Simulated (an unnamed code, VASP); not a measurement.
# Cross-check of ZnSe between VASP and the unnamed code

One calculation is typed for both programs; each brings its own data sets. How far apart do they land? The cell is generated by rule, not measured, and may not be a known phase. The structure shown is the end of the unnamed-code relaxation below.

Main program and level: unnamed code; plane waves, with VASP 6.6.1 beside it; LDA.

The structure was built from a prototype and need not be the compound's stable phase.

## 1. The structure

Symmetry: I-4m2, No. 119, tetragonal system. The conventional cell has a = 4.059 Å, b = 4.059 Å, c = 5.352 Å, α = 90.00°, β = 90.00°, γ = 90.00°. Nearest to Zn lie 4 Se at 2.43 Å. Se has 4 Zn at 2.43 Å nearest. Farther neighbours and most contacts between anions are not listed.

## 2. The unnamed code: relaxation, LDA

The unnamed code runs on its default PAW (the set named soft_2) files.

This run makes the geometry at which the two programs are then compared.

The input, input.yaml:

```yaml
crystal:
  lattice:
    - [4.059, 0.0, 0.0]
    - [0.0, 4.059, 0.0]
    - [0.0, 0.0, 5.7397950052]
  atoms:
    - { symbol: Zn, position: [0.0, 0.0, 0.0] }
    - { symbol: Se, position: [0.5, 0.0, 0.25] }
    - { symbol: Zn, position: [0.5, 0.5, 0.5] }
    - { symbol: Se, position: [0.0, 0.5, 0.75] }
kpoints:
  mp_grid: { grid: [6, 6, 4] }
scf:
  occupations: { method: fixed }
  max_iter: 120
hamiltonian:
  xc: lda
output: {}
relax:
  f_tol: 0.01
  max_steps: 40
  cell: { fix: [a, b, angles] }
```

Launch:

```bash
$ dft run input.yaml --threads 4 --pin off --max-ram 10240MiB --backend cpu --events-out ev --progress --plain --runs-dir out
```

Numbers of over 12 decimals in the logs are rounded to 6 here.

Output:

```text
Engine: dft, aarch64-unknown-linux-gnu
Pseudopotentials: kind: paw
Pseudopotential: Zn, paw, valence charge 12, recommended cutoff 420 eV (normal), Zn.paw
Pseudopotential: Se, paw, valence charge 16, recommended cutoff 420 eV (normal), Se.paw
Functional definition: SPW92
  exchange = slater_x
  correlation = pw_c
Crystal: 4 atoms, lattice volume = 94.566 Å³
Basis set: ecut = 420 eV, 1875 PW (Γ)
Bands: 34, of which v1, the nominal top of the filled ones, is band 28 counted from 1 (27 counted from 0)
Symmetry: 16 space group operations
Space group: I-4m2 (ITA 119), of the structure as read, at distance tolerance 4.6e-5 Å
k-points: 30 of 144 (time reversal used)
Non-local potential: Zn, projectors of the file, l = 0: 2, l = 1: 2, l = 2: 3, l = 3: 1
Non-local potential: Se, projectors of the file, l = 0: 2, l = 1: 2, l = 2: 3, l = 3: 1
PAW form: soft (Blöchl's): semilocal exchange-correlation on the pseudo side does not see the compensation charge
PAW frozen core: Zn, regenerated for the run's functional, and the local potential with it (the file was generated under x = pbe(κ = 0.804, μ = 0.219515), c = pbe(β = 0.066725))
PAW frozen core: Se, regenerated for the run's functional, and the local potential with it (the file was generated under x = pbe(κ = 0.804, μ = 0.219515), c = pbe(β = 0.066725))
PAW one-centre angular grid: Zn, 590 points (default); XC on 64 Gauss nodes
PAW one-centre angular grid: Se, 590 points (default); XC on 64 Gauss nodes
Initial density: superposition of atomic densities (neutral atoms: chi_scale 0, normalization atom), corrected by the library's trained network
Initial wavefunctions: pseudopotential atomic-orbital guess
Functional: x = slater, c = lda
SCF iter   1: F=—  HF=-17261.552370 eV  |F-HF|=—  |Δ(HF+E_count)|=         —  Δρ=5.26e-3  dr2=1.67e-2  ethr=1.77e-3  ⟨swp⟩=4.9  Hψ=3764  notcnv=0  defer=111
preconditioner: auto → Resta (q_TF=auto, 2.500 Å⁻¹)  ε∞=5.4  [insulator: Δε(μ)=0.841 eV  Ē_g=10.912 eV  n_scr=28 (ndim 8)  ℏωp=22.9 eV  f_vac=0.131  ε∞_Penn≈5.4]
SCF iter   2: F=—  HF=-17261.548062 eV  |F-HF|=—  |Δ(HF+E_count)|=   4.31e-3  Δρ=2.47e-3  dr2=4.91e-3  ethr=2.98e-5  ⟨swp⟩=2.0  Hψ=1800  notcnv=0  defer=120
SCF iter   3: F=—  HF=-17261.547423 eV  |F-HF|=—  |Δ(HF+E_count)|=   6.39e-4  Δρ=1.65e-3  dr2=1.31e-3  ethr=8.76e-6  ⟨swp⟩=2.0  Hψ=1505  notcnv=0  defer=90
automatic band count: iteration 3 solves 33 bands in place of 34: the levels show a gap, and the empty bands left out lie too high to hold charge; the band table lists the bands solved (type scf.n_extra_bands for more)
SCF iter   4: F=—  HF=-17261.546964 eV  |F-HF|=—  |Δ(HF+E_count)|=   4.59e-4  Δρ=3.13e-4  dr2=8.69e-5  ethr=2.34e-6  ⟨swp⟩=2.0  Hψ=1503  notcnv=0  defer=88
SCF iter   5: F=—  HF=-17261.546972 eV  |F-HF|=—  |Δ(HF+E_count)|=   7.46e-6  Δρ=1.19e-4  dr2=1.61e-5  ethr=1.55e-7  ⟨swp⟩=2.0  Hψ=1259  notcnv=0  defer=27
SCF iter   6: F=—  HF=-17261.546979 eV  |F-HF|=—  |Δ(HF+E_count)|=   7.19e-6  Δρ=2.05e-5  dr2=5.82e-7  ethr=2.87e-8  ⟨swp⟩=2.1  Hψ=1110  notcnv=0  defer=27
SCF iter   7: F=-17261.546979 eV  HF=-17261.546979 eV  |F-HF|=6.67e-9  |Δ(HF+E_count)|=   2.89e-7  Δρ=4.84e-6  dr2=2.33e-8  ethr=1.79e-10  ⟨swp⟩=4.1  Hψ=3636  notcnv=0
SCF 1 converged in 7 iterations: F = -17261.546979 eV  dr2 = 2.33e-8
  greatest PAW one-centre occupation: 1.000 electrons in one spin orbital (limit 2), on the Se atom at site 3 (counted from 0), in its partial waves of l = 2
relax step   1: F+E_penalty+E_count = -17261.54697924 eV  Δ(F+E_penalty+E_count) = +0.000e0 eV  max|allowed force component| = 1.249e-16 eV/Å  Δτ_max = 0.0000 Å  P = -5.330 GPa  Ω = 94.566 Å³  fix = [a, b, alpha, beta, gamma]  reactions: a -5.315, b -5.315 GPa  (7 SCF iters, dr2 threshold 1.00e-7 eV, accepted)
[...]
relax step   2: F+E_penalty+E_count = -17261.64898540 eV  Δ(F+E_penalty+E_count) = -1.020e-1 eV  max|allowed force component| = 1.188e-16 eV/Å  Δτ_max = 0.0000 Å  P = -2.763 GPa  Ω = 89.956 Å³  energy of the carried Pulay correction = +1.139e-3 eV  fix = [a, b, alpha, beta, gamma]  reactions: a -3.357, b -3.357 GPa  (7 SCF iters, dr2 threshold 4.00e-7 eV, accepted)
[...]
relax step   3: F+E_penalty+E_count = -17261.65821995 eV  Δ(F+E_penalty+E_count) = -9.235e-3 eV  max|allowed force component| = 4.033e-17 eV/Å  Δτ_max = 0.0000 Å  P = -1.485 GPa  Ω = 88.035 Å³  energy of the carried Pulay correction = +1.630e-3 eV  fix = [a, b, alpha, beta, gamma]  reactions: a -2.292, b -2.292 GPa  (6 SCF iters, dr2 threshold 4.00e-7 eV, accepted)
[...]
relax step   4: F+E_penalty+E_count = -17261.65824070 eV  Δ(F+E_penalty+E_count) = -2.076e-5 eV  max|allowed force component| = 7.806e-17 eV/Å  Δτ_max = 0.0000 Å  P = -1.587 GPa  Ω = 88.182 Å³  energy of the carried Pulay correction = +1.592e-3 eV  fix = [a, b, alpha, beta, gamma]  reactions: a -2.380, b -2.380 GPa  (4 SCF iters, dr2 threshold 4.26e-8 eV, accepted)
[...]
relax step   5: F+E_penalty+E_count = -17261.65688048 eV  Δ(F+E_penalty+E_count) = +1.360e-3 eV  max|allowed force component| = 8.066e-17 eV/Å  Δτ_max = 0.0000 Å  P = -1.591 GPa  Ω = 88.182 Å³  fix = [a, b, alpha, beta, gamma]  reactions: a -2.379, b -2.379 GPa  stress off target by 1.39e-2 GPa on what of the cell is left free  SCF on the basis re-selected at this cell (its energy is not comparable with the rows above)  (7 SCF iters)
basis re-selected at this cell: Δ(F+E_penalty+E_count) = +1.360e-3 eV, ΔP = -0.003 GPa vs the last step (what re-selecting the basis moved, of the pressure what is left beyond the Pulay correction that the steps carried, after the strain that the cell walked since its last selection, with what the two solves' SCF thresholds leave and, on support functions, any second-order correction that the steps lacked; it is no measure of the basis error at this ecutwfc). The dense FFT grid was sized anew with the basis: this SCF ran on 30×30×36 points, the steps before it on 30×30×40, so part of this shift can come from that change (see relax.cell in the input reference). [rest of the remark cut]
SCF converged after 7 iterations
Free energy (F): -17261.656880 eV
Harris-Foulkes:  -17261.656880 eV  (|F-HF|=1.09e-11)
Internal energy: -17261.656880 eV  (E = F + TS)
E sigma→0 (E₀):  -17261.656880 eV
Fermi energy:    7.043778 eV
--- Per-component energies (eV) ---
  E_band       = -768.395262
  E_kinetic    = 503.065238
  E_local      = -8704.034934  (includes V_loc(G=0)·N_el)
  E_nonlocal   = 55.138774
  E_hartree    = 4025.592601
  E_xc         = -478.790635
  E_vxc        = -304.794284  (∫ρ·V_xc dr)
  E_paw        = -7166.433486  (= ΣΔE_a)
  E_vpaw       = -368.953686  (= ΣTr[D̂ρ^β])
  E_aug_tail   = -0.001875  (compensation charges beyond the density's cutoff)
  E_ewald      = -5503.741570
  E_core_change = 7.549007  (= ΣΔE_core)
  E_smearing   = -0.000000  (= −TS)
  E_closure    = -0.000000  (closes the sum)
  Σ components = -17261.656880   (vs F -17261.656880, Δ=0.00e0)
--- Forces (eV/Å), atoms counted from 1 ---
  atom   1  Zn    -0.00000000     0.00000000     0.00000000
  atom   2  Se     0.00000000    -0.00000000    -0.00000000
  atom   3  Zn    -0.00000000     0.00000000     0.00000000
  atom   4  Se     0.00000000    -0.00000000     0.00000000
  max |Σ_I F_I| component: 2.19e-16 eV/Å
--- Stress (GPa, compression-positive) ---
       -2.379083       0.000000       0.000000
        0.000000      -2.379083      -0.000000
        0.000000       0.000000      -0.013868
  P = ⅓ Tr σ = -1.5907 GPa (-15.907 kbar)
--- Relaxed structure (4 steps of the walk, 4 accepted, 1 SCFs on fresh bases) ---
  F+E_penalty+E_count = -17261.65688048 eV   max|allowed force component| = 8.066e-17 eV/Å   (the final SCF, on the basis selected at the relaxed cell)
  cell:  # Å, volume = 88.1817 Å³
    - [4.059, 0, 0]
    - [0, 4.059, 0]
    - [0, 0, 5.352301]
  atoms:
    - { symbol: Zn, position: [0, 0, 0] }
    - { symbol: Se, position: [0.5, 0, 0.25] }
    - { symbol: Zn, position: [0.5, 0.5, 0.5] }
    - { symbol: Se, position: [0, 0.5, 0.75] }
```

The job ended after 11 s (4 threads of Arm Neoverse V1, shared host; peak memory 0.39 GiB).

In the SCF lines HF is the Harris–Foulkes energy and dr2 the Hartree energy of the density residual, in eV; the loop may stop once dr2 is under the threshold and the program's other checks hold. Hψ counts applications of the Hamiltonian.

## 3. VASP: single point, LDA

The same cell, functional (in two slightly different forms) and mesh now go to VASP, with its own data sets.

Lines of VASP's logs that name or quote its potential files are left out.

The input, INCAR:

```
SYSTEM = ZnSe
PREC = Accurate
ENCUT = 500
EDIFF = 1E-06
NELM = 120
ISMEAR = 0
SIGMA = 0.01
LREAL = .FALSE.
ALGO = Normal
GGA = CA
NBANDS = 24
LORBIT = 11
LWAVE = .FALSE.
LCHARG = .FALSE.
ISIF = 2
LASPH = .TRUE.
GGA_COMPAT = .FALSE.
EFERMI = MIDGAP
```

The input, POSCAR:

```
ZnSe
1.0
    4.0590000000      0.0000000000      0.0000000000
    0.0000000000      4.0590000000      0.0000000000
    0.0000000000      0.0000000000      5.3523006832
Zn Se
2 2
Direct
    0.0000000000      0.0000000000      0.0000000000
    0.5000000000      0.5000000000      0.5000000000
    0.5000000000      0.0000000000      0.2500000000
    0.0000000000      0.5000000000      0.7500000000
```

The input, KPOINTS:

```
Automatic mesh
0
Gamma
6 6 4
0 0 0
```

The projector-augmented-wave data sets are Zn and Se (LDA family, release 64).

Launch:

```bash
$ mpirun -np 1 vasp_std
```

Output:

```text
[banner, memory and clock lines left out]
running    1 mpi-ranks, on    1 nodes
 distrk:  each k-point on    1 cores,    1 groups
 distr:  one band on    1 cores,    1 groups

 POSCAR found type information on POSCAR ZnSe
 POSCAR found :  2 types and       4 ions
 LDA part: xc-table for (Slater(with rela. corr.)+CA(PZ))
 , standard interpolation
 POSCAR, INCAR and KPOINTS ok, starting setup
 FFT: planning ... GRIDC
 FFT: planning ... GRID_SOFT
 FFT: planning ... GRID
 WAVECAR not read
 entering main loop
       N       E                     dE             d eps       ncg     rms          rms(c)
DAV:   1     0.222343142829E+03    0.22234E+03   -0.16950E+04  1440   0.170E+03
DAV:   2     0.370807315173E+01   -0.21864E+03   -0.21020E+03  1512   0.347E+02
DAV:   3    -0.150181566528E+02   -0.18726E+02   -0.18634E+02  1784   0.103E+02
DAV:   4    -0.153263353800E+02   -0.30818E+00   -0.30802E+00  1624   0.137E+01
DAV:   5    -0.153286643192E+02   -0.23289E-02   -0.23288E-02  1792   0.111E+00    0.716E+00
DAV:   6    -0.147436401764E+02    0.58502E+00   -0.14648E+00  1992   0.336E+01    0.539E+00
DAV:   7    -0.147135598058E+02    0.30080E-01   -0.78635E-01  1584   0.571E+00    0.208E+00
DAV:   8    -0.147059972049E+02    0.75626E-02   -0.15756E-02  1672   0.147E+00    0.615E-01
DAV:   9    -0.147046781292E+02    0.13191E-02   -0.48095E-03  1960   0.112E+00    0.105E-01
DAV:  10    -0.147046849949E+02   -0.68657E-05   -0.29189E-04  1832   0.268E-01    0.537E-02
DAV:  11    -0.147046990300E+02   -0.14035E-04   -0.61328E-05  1616   0.669E-02    0.711E-03
DAV:  12    -0.147046975607E+02    0.14693E-05   -0.13563E-05  2000   0.735E-02    0.269E-03
DAV:  13    -0.147046975799E+02   -0.19192E-07   -0.13092E-06   984   0.175E-02
   1 F= -.14704698E+02 E0= -.14704698E+02  d E =0.000000E+00
```

From OUTCAR (step 3):

```text
ion  position               nearest neighbor table
   1  0.000  0.000  0.000-   3 2.43   4 2.43   4 2.43   3 2.43
   2  0.500  0.500  0.500-   3 2.43   4 2.43   3 2.43   4 2.43
   3  0.500  0.000  0.250-   1 2.43   2 2.43   2 2.43   1 2.43
   4  0.000  0.500  0.750-   1 2.43   2 2.43   1 2.43   2 2.43

  LATTYP: Found a simple tetragonal cell.
 ALAT       =     4.0590000000
 C/A-ratio  =     1.3186254455

 Subroutine GETGRP returns: Found  8 space group operations
 (whereof  8 operations were pure point group operations)

The static configuration has the point symmetry D_2d.

 Found     30 irreducible k-points:

   k-points           NKPTS =     30   k-points in BZ     NKDIM =     30   number of bands    NBANDS=     24

   dimension x,y,z NGX =    30 NGY =   30 NGZ =   40
   dimension x,y,z NGXF=    60 NGYF=   60 NGZF=   80

   ENCUT  =  500.0 eV  36.75 Ry    6.06 a.u.   7.40  7.40  9.76*2*pi/ulx,y,z

   NELECT =      36.0000    total number of electrons

 k-points in reciprocal lattice and weights: Automatic mesh
   0.00000000  0.00000000  0.00000000       0.007
   0.16666667  0.00000000  0.00000000       0.028
   0.33333333  0.00000000  0.00000000       0.028
   0.50000000  0.00000000  0.00000000       0.014
   0.16666667  0.16666667  0.00000000       0.028
   0.33333333  0.16666667  0.00000000       0.056
   0.50000000  0.16666667  0.00000000       0.028
   0.33333333  0.33333333  0.00000000       0.028
   0.50000000  0.33333333  0.00000000       0.028
[...]
0.50000000  0.33333333  0.50000000       0.028
   0.50000000  0.50000000  0.50000000       0.007

 average (electrostatic) potential at core
       1 -38.0003       2 -38.0003       3 -61.9538       4 -61.9538

 E-fermi :   2.4543

 k-point     1 :       0.0000    0.0000    0.0000
  band No.  band energies     occupation
    ...
     14      -0.7741      2.00000
     15      -0.7741      2.00000
     16       1.7081      2.00000
     17       1.7081      2.00000
     18       1.9390      2.00000
     19       2.9696      0.00000
     20       4.3342      0.00000
     21       4.6666      0.00000
     22       7.4944      0.00000
     23       7.5262      0.00000
    ...

 k-point     2 :       0.1667    0.0000    0.0000
  band No.  band energies     occupation
    ...
     14      -1.2551      2.00000
     15      -0.5828      2.00000
     16       0.3037      2.00000
     17       1.4802      2.00000
     18       1.5915      2.00000
     19       4.1901      0.00000
     20       4.6516      0.00000
     21       5.7837      0.00000
     22       7.3604      0.00000
     23       7.7037      0.00000
    ...

 k-point     3 :       0.3333    0.0000    0.0000
  band No.  band energies     occupation
    ...
     14      -1.4018      2.00000
     15      -1.3136      2.00000
     16      -0.0707      2.00000
     17       0.4003      2.00000
     18       1.2137      2.00000
     19       5.1552      0.00000
     20       5.3053      0.00000
     21       7.6377      0.00000
     22       7.8906      0.00000
     23       8.2001      0.00000
    ...

  Total       -1.1238556     -1.1238556      0.1634364      0.0000000      0.0000000     -0.0000000
  in kB      -20.4193778    -20.4193778      2.9694830      0.0000000      0.0000000     -0.0000000
  external PRESSURE =     -12.6230909 kB  Pullay stress =       0.0000000 kB

  energy-cutoff  :      500.00
  volume of cell :       88.18
      direct lattice vectors                 reciprocal lattice vectors
     4.059000000  0.000000000  0.000000000     0.246366100  0.000000000  0.000000000
     0.000000000  4.059000000  0.000000000     0.000000000  0.246366100  0.000000000
     0.000000000  0.000000000  5.352300683     0.000000000  0.000000000  0.186835542

 POSITION                                       TOTAL-FORCE (eV/Angst)
 -----------------------------------------------------------------------------------
      0.00000      0.00000      0.00000        -0.000000      0.000000      0.000000
      2.02950      2.02950      2.67615        -0.000000      0.000000     -0.000000
      2.02950      0.00000      1.33808         0.000000     -0.000000      0.000000
      0.00000      2.02950      4.01423         0.000000     -0.000000     -0.000000
 -----------------------------------------------------------------------------------
    total drift:                                0.000000      0.000000      0.000000

  FREE ENERGIE OF THE ION-ELECTRON SYSTEM (eV)
  ---------------------------------------------------
  free  energy   TOTEN  =       -14.7046975799 eV

  energy  without entropy=      -14.7046975799  energy(sigma->0) =      -14.70469758

 total charge
# of ion       s       p       d       tot
------------------------------------------
    1        0.552   0.476   9.787  10.815
    2        0.552   0.476   9.787  10.815
    3        1.441   2.428   0.033   3.902
    4        1.441   2.428   0.033   3.902
--------------------------------------------------
tot          3.987   5.808  19.639  29.434

[... 3 further parts left out ...]
```

The run ends at a pressure of -1.26 GPa.

## 4. Differences

Known differences besides the potentials themselves: the two LDA forms differ slightly; fixed occupations in the unnamed code, narrow Gaussian smearing in VASP; the data sets hold 56 valence electrons in the unnamed code (on its default PAW (the set named soft_2) files) and 36 in VASP; the cutoff is 420 eV in the unnamed code and 500 eV in VASP; VASP's log shows a relativistic correction to its local exchange, the unnamed code's none; the unnamed code's pressure holds a Pulay correction, VASP's none. Total energies have different zeros and are not compared.

Both answers:

```csv
quantity,unnamed code,VASP,difference
pressure (GPa),-1.59,-1.26,-0.33
gap on the k mesh (eV),0.992,1.031,-0.039
```

A gap on the mesh is an upper bound, since the band edges may lie between its points.

## 5. Outcome

- difference in gap on the k mesh (single point, LDA): -0.039 eV

In words: The difference in gap on the k mesh is -0.039 eV (single point, LDA), within the 0.08 eV picked in this series as the mark of a large difference. The data sets hold unlike numbers of valence electrons (56 in the unnamed code and 36 in VASP), so part of the differences may come from the potentials. How closely two codes agree says nothing of how well the functional describes the real material.

[Lines on the potential files, build, host, timing and source positions are cut from VASP's logs without a mark.]

[Logs are printed without paths, hosts, clocks, repeated set-up lines and the standing remarks that a program may print on its own settings, such as how far it seeks lower states.]

[Hosts, paths, dates, database ids (printed as entryN), source tags and the programs' standing remarks are cut or masked in the printed files.]

[VASP runs that did not converge can be left out without a line of their own.]
